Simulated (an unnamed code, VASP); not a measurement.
# Al2P2H (AlP(100) slab, H on both faces) in two plane-wave programs, part 2 of 2

One calculation is typed for both programs; each brings its own data sets. How far apart do they land? Of the first pair: The structure shown is the start of the unnamed-code relaxation below; VASP solves that cell, so the two are compared at the walk's first step.

VASP 6.6.1 and the unnamed code.

So far: The structure; the unnamed code: relaxation, PBE.

### Step 3. VASP: single point, PBE, start cell, pair 1

Level of this step: PBE; plane waves and PAW (Al, P, H) (VASP).

The same cell, functional, mesh and smearing now go to VASP, with its own data sets.

Lines of VASP's logs that name or quote its potential files are left out.

The input, INCAR:

```
SYSTEM = Al2P2H
PREC = Accurate
ENCUT = 400
EDIFF = 1E-06
NELM = 120
ISMEAR = 0
SIGMA = 0.05
LREAL = Auto
ALGO = Normal
GGA = PE
NBANDS = 432
LORBIT = 11
LWAVE = .FALSE.
LCHARG = .FALSE.
ISIF = 2
LASPH = .TRUE.
GGA_COMPAT = .FALSE.
EFERMI = MIDGAP
```

The input, POSCAR:

```
Al2P2H
1.0
   11.5887700000      0.0000000000      0.0000000000
    0.0000000000     11.5887700000      0.0000000000
    0.0000000000      0.0000000000     32.2183000000
Al P H
72 72 36
Direct
    0.2654207478      0.1678090082      0.2222898167
    0.1008303729      0.3366880178      0.3078685095
    0.2667496205      0.1684561865      0.3917494095
    0.1000796461      0.3333830942      0.4778185069
    0.2659212324      0.1666095712      0.5613610898
    0.1017536805      0.0006299202      0.6480913021
    0.2670084918      0.1685683640      0.7315687047
    0.1015465835      0.3334780136      0.8153689052
    0.2674658311      0.4989226639      0.2228702321
    0.1017191643      0.6655408641      0.3083496026
    0.2667927658      0.5003637142      0.3926308961
    0.1010374699      0.6668783659      0.4783989224
    0.2673622826      0.5017529902      0.5615286964
    0.1003126302      0.3353677741      0.6466914766
    0.2650928442      0.5000530686      0.7313886828
    0.0999760975      0.6640480396      0.8162503919
    0.2650496990      0.8358522949      0.2227895327
    0.1007699695      0.0021486318      0.3078188483
    0.2664389750      0.8324438228      0.3934999674
    0.1003902916      0.9990792811      0.4782809770
    0.2677333315      0.8347736645      0.5619290900
    0.1006491629      0.6668179626      0.6466697498
    0.2660075228      0.8317534993      0.7321894700
    0.1035830377      0.9982077477      0.8168090806
    0.6021605399      0.1669892491      0.2236803307
    0.4324704002      0.3304319613      0.3077195259
    0.5981911799      0.1676277983      0.3931088853
    0.4323323355      0.3327100288      0.4764497196
    0.6014702164      0.1691378809      0.5617304451
    0.4336784663      0.9994589590      0.6466914766
[... 144 atom lines left out ...]
    0.8771940422      0.6642033624      0.8447311000
    0.6528993155      0.6655236060      0.8445107284
    0.8321418062      0.0009491948      0.1539715007
    0.0325401229      0.9996401689      0.1563800697
    0.8806715467      0.9977072632      0.8448614607
    0.6542023010      0.9986909741      0.8445697011
```

The input, KPOINTS:

```
Automatic mesh
0
Gamma
1 1 1
0 0 0
```

Potentials, in the order of the species: Al, P and H (PBE family, release 64).

Command:

```console
> export OMP_NUM_THREADS=3
> mpirun -np 1 vasp_gam
```

Numbers of over 12 decimals in the logs are rounded to 6 here.

The log of the run:

```text
[banner, memory and clock lines left out]
running    1 mpi-ranks, on    1 nodes
[...]
Offloading initialized ...    1 GPUs detected
[...]
LDA part: xc-table for (Slater+PW92), standard interpolation
 POSCAR, INCAR and KPOINTS ok, starting setup
[...]
entering main loop
       N       E                     dE             d eps       ncg     rms          rms(c)
DAV:   1     0.339855377859E+04    0.33986E+04   -0.21594E+05   880   0.974E+02
DAV:   2    -0.386964640113E+03   -0.37855E+04   -0.35454E+04  1232   0.199E+02
DAV:   3    -0.850899642904E+03   -0.46394E+03   -0.45664E+03  1040   0.709E+01
DAV:   4    -0.874761212100E+03   -0.23862E+02   -0.23773E+02  1128   0.177E+01
[...]
DAV:  37    -0.831649332632E+03   -0.47035E-04   -0.13547E-05   752   0.232E-03    0.102E-02
DAV:  38    -0.831649356132E+03   -0.23500E-04   -0.71014E-06   776   0.147E-03    0.122E-02
DAV:  39    -0.831649357009E+03   -0.87712E-06   -0.23148E-06   760   0.950E-04
   1 F= -.83164936E+03 E0= -.83158180E+03  d E =-.135113E+00
```

From OUTCAR (step 3):

```text
  FREE ENERGIE OF THE ION-ELECTRON SYSTEM (eV)
  ---------------------------------------------------
  free  energy   TOTEN  =      -831.6493570088 eV

  energy  without entropy=     -831.5142443810  energy(sigma->0) =     -831.58180069
```

### Step 4. Side by side

Known differences besides the potentials themselves: the cutoff is 420 eV in the unnamed code and 400 eV in VASP (PREC = Accurate, projectors in real space). Total energies have different zeros and are not compared.

Forces on 10 of the 180 atoms, those with the largest forces and the largest differences (eV/Å; atoms numbered as in POSCAR):

```tsv
atom	unnamed code x, y, z	VASP x, y, z
Al24	-0.892, 0.400, -0.981	-0.897, 0.399, -0.988
Al64	-0.478, 0.106, -1.345	-0.476, 0.105, -1.351
P81	-0.642, 0.269, 1.552	-0.641, 0.270, 1.536
P105	0.257, -0.133, 1.700	0.261, -0.132, 1.685
P121	-1.028, 0.213, 0.790	-1.031, 0.212, 0.777
P129	-1.227, -0.429, 1.319	-1.231, -0.427, 1.308
H162	0.136, -0.011, -0.633	0.106, -0.011, -0.622
H165	-0.018, -0.018, -0.460	-0.047, -0.018, -0.449
H173	0.316, -0.008, -0.175	0.346, -0.008, -0.164
H174	0.706, 0.008, -1.168	0.686, 0.008, -1.159
```

The forces differ by 5.6 meV/Å r.m.s., which is 1.4 % of the r.m.s. force of 0.391 eV/Å (both taken over all components). Where the cell holds vacuum, a pressure given here is an average over it and none of the material.

### Step 5. The unnamed code: relaxation, PBE

This run makes the geometry at which the two programs are then compared.

The structure compared here is the end of the unnamed-code relaxation.

This is the run of step 2 again, met here at its other cell.

### Step 6. VASP: single point, PBE, relaxed atoms in a fixed cell, pair 2

The same cell, functional, mesh and smearing now go to VASP, with its own data sets.

INCAR is that of step 3.

The input, POSCAR:

```
Al2P2H
1.0
   11.5887700000      0.0000000000      0.0000000000
    0.0000000000     11.5887700000      0.0000000000
    0.0000000000      0.0000000000     32.2183000000
Al P H
72 72 36
Direct
    0.2663000000      0.1897000000      0.2212500000
    0.1043000000      0.3354200000      0.3071800000
    0.2714000000      0.1694000000      0.3921700000
    0.1040100000      0.3357300000      0.4768700000
    0.2687300000      0.1688000000      0.5623600000
    0.0990400000      0.0021500000      0.6479100000
    0.2641700000      0.1692700000      0.7280500000
    0.1491400000      0.3346500000      0.8194300000
    0.2671200000      0.4817800000      0.2213700000
    0.1039600000      0.6660000000      0.3075200000
    0.2711600000      0.5016800000      0.3920400000
    0.1040000000      0.6688600000      0.4767100000
    0.2685400000      0.5027800000      0.5629100000
    0.0990000000      0.3356300000      0.6477700000
    0.2682700000      0.5029200000      0.7318400000
    0.0860400000      0.6687400000      0.8175800000
    0.2721600000      0.8351900000      0.2249900000
    0.1044800000      0.0048200000      0.3075600000
    0.2707900000      0.8355500000      0.3918300000
    0.1039700000      0.0020000000      0.4768200000
    0.2685000000      0.8350800000      0.5629200000
    0.0986000000      0.6689000000      0.6492200000
    0.2684000000      0.8350200000      0.7318300000
    0.1526600000      0.0037200000      0.8199600000
    0.6044700000      0.1719400000      0.2259300000
    0.4372300000      0.3357300000      0.3072900000
    0.6033600000      0.1690300000      0.3922000000
    0.4372200000      0.3359200000      0.4777000000
    0.6053200000      0.1687600000      0.5622100000
    0.4369600000      0.0022600000      0.6462800000
[... 144 atom lines left out ...]
    0.7800000000      0.6689000000      0.8663900000
    0.5927700000      0.6689500000      0.8164200000
    0.8219700000      0.0012100000      0.1635600000
    0.9987600000      0.0021700000      0.1494200000
    0.9368700000      0.0091400000      0.8410100000
    0.7497900000      0.0093600000      0.8680200000
```

KPOINTS is that of step 3.

The log of the run:

```text
[... set-up lines as in an earlier step ...]
 entering main loop
       N       E                     dE             d eps       ncg     rms          rms(c)
DAV:   1     0.333729651458E+04    0.33373E+04   -0.21594E+05   880   0.974E+02
DAV:   2    -0.408546152975E+03   -0.37458E+04   -0.35197E+04  1224   0.198E+02
DAV:   3    -0.859215483732E+03   -0.45067E+03   -0.44395E+03  1048   0.698E+01
DAV:   4    -0.881571782292E+03   -0.22356E+02   -0.22253E+02  1104   0.172E+01
[...]
DAV:  30    -0.845097841683E+03   -0.45133E-05   -0.39495E-07   728   0.652E-04    0.258E-03
DAV:  31    -0.845097844566E+03   -0.28835E-05   -0.40314E-07   712   0.558E-04    0.163E-03
DAV:  32    -0.845097844976E+03   -0.40971E-06   -0.80413E-08   752   0.308E-04
   1 F= -.84509784E+03 E0= -.84509784E+03  d E =-.335711E-14
```

OUTCAR, selected parts (step 6):

```text
  FREE ENERGIE OF THE ION-ELECTRON SYSTEM (eV)
  ---------------------------------------------------
  free  energy   TOTEN  =      -845.0978449758 eV

  energy  without entropy=     -845.0978449758  energy(sigma->0) =     -845.09784498
```

### Step 7. Differences

The two programs side by side:

```tsv
quantity	unnamed code	VASP	difference
gap on the k mesh (eV)	0.552	0.552	0.000
```

The largest component of a force difference here is 26 meV/Å. A gap on the mesh is an upper bound, since the band edges may lie between its points. Where the cell holds vacuum, a pressure given here is an average over it and none of the material.

### Step 8. Results

| Property | Result |
| --- | --- |
| r.m.s. force difference (single point, PBE, start cell, pair 1) | 1.4 % of the r.m.s. force |
| difference in gap on the k mesh (single point, PBE, relaxed atoms in a fixed cell, pair 2) | 8.0e-5 eV |

In words: The r.m.s. force difference is 1.4 % of the r.m.s. force (single point, PBE, start cell, pair 1), within the 3 % picked in this series as the mark of a large difference. Such differences can come from data sets, numerical settings and the points named under the comparisons, not from the functional's error against experiment.

[Lines on the potential files, build, host, timing and source positions are cut from VASP's logs without a mark.]

[Logs are printed without paths, hosts, clocks, repeated set-up lines and the standing remarks that a program may print on its own settings, such as how far it seeks lower states.]

[Hosts, paths, dates, database ids (printed as entryN), source tags and the programs' standing remarks are cut or masked in the printed files.]

[VASP runs that did not converge can be left out without a line of their own.]
